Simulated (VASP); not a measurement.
A convergence study with VASP on EuO (rock salt): a few settings are varied, all else stays as given below, so the limit is that of these other settings. The cell's lengths are 1 % over those of the tabulated start and one atom is moved, so it is off equilibrium.

```
CELL_PARAMETERS angstrom
      0.00000     2.59570     2.59570
      2.59570     0.00000     2.59570
      2.59570     2.59570     0.00000
ATOMIC_POSITIONS crystal
  Eu 0.00000 0.00000 0.00000
  O  0.48833 0.51167 0.51167
```

These are PBE GGA, VASP's PBE PAW potentials (set 64) (plane waves; VASP) values and carry that method's errors. The last row used: LREAL = Auto, 700 eV cut-off, 8×8×8 Γ-centred mesh, Gaussian smearing of 0.050 eV, potentials Eu_2 O.

The 4f electrons are frozen in the core of the lanthanide potential, so 4f levels, which can set the real gap, and their magnetism are missing. Gaps are read on the run's mesh, which can miss a band edge.

```tsv
setting	E (eV/atom)	pressure (GPa)	gap on the mesh (eV)	plane waves
ENCUT = 400, LREAL = .FALSE., PREC = Normal	-6.5450	-13.25	2.925	652
ENCUT = 500, LREAL = .FALSE., PREC = Normal	-6.5358	-10.45	2.920	905
ENCUT = 600, LREAL = .FALSE., PREC = Normal	-6.5364	-10.50	2.922	1211
ENCUT = 700, LREAL = .FALSE., PREC = Normal	-6.5377	-10.52	2.923	1480
ENCUT = 400, LREAL = .FALSE., PREC = Accurate	-6.5434	-13.31	2.925	652
ENCUT = 500, LREAL = .FALSE., PREC = Accurate	-6.5356	-10.46	2.920	905
ENCUT = 600, LREAL = .FALSE., PREC = Accurate	-6.5364	-10.50	2.922	1211
ENCUT = 700, LREAL = .FALSE., PREC = Accurate	-6.5377	-10.52	2.923	1480
ENCUT = 400, LREAL = Auto, PREC = Normal	-6.5450	-13.25	2.925	652
ENCUT = 500, LREAL = Auto, PREC = Normal	-6.5354	-10.49	2.920	905
ENCUT = 600, LREAL = Auto, PREC = Normal	-6.5367	___	2.922	1211
ENCUT = 700, LREAL = Auto, PREC = Normal	___	___	2.922	1480
ENCUT = 400, LREAL = Auto, PREC = Accurate	-6.5435	-13.35	2.925	652
ENCUT = 500, LREAL = Auto, PREC = Accurate	-6.5361	-10.47	2.920	905
ENCUT = 600, LREAL = Auto, PREC = Accurate	-6.5367	-10.47	2.922	1211
ENCUT = 700, LREAL = Auto, PREC = Accurate	-6.5396	-10.83	2.922	1480
```

Complete the blanks.

- ENCUT = 700, LREAL = Auto, PREC = Normal, E (eV/atom): -6.5394
- ENCUT = 700, LREAL = Auto, PREC = Normal, pressure (GPa): -10.81
- ENCUT = 600, LREAL = Auto, PREC = Normal, pressure (GPa): -10.48

Left out are rungs that failed or repeat a setting and relaxations that didn't move; long series are thinned to 24 rows.

The compound is EuO in the rock salt structure. The cell was not relaxed at this level, it is distorted from the ideal structure.
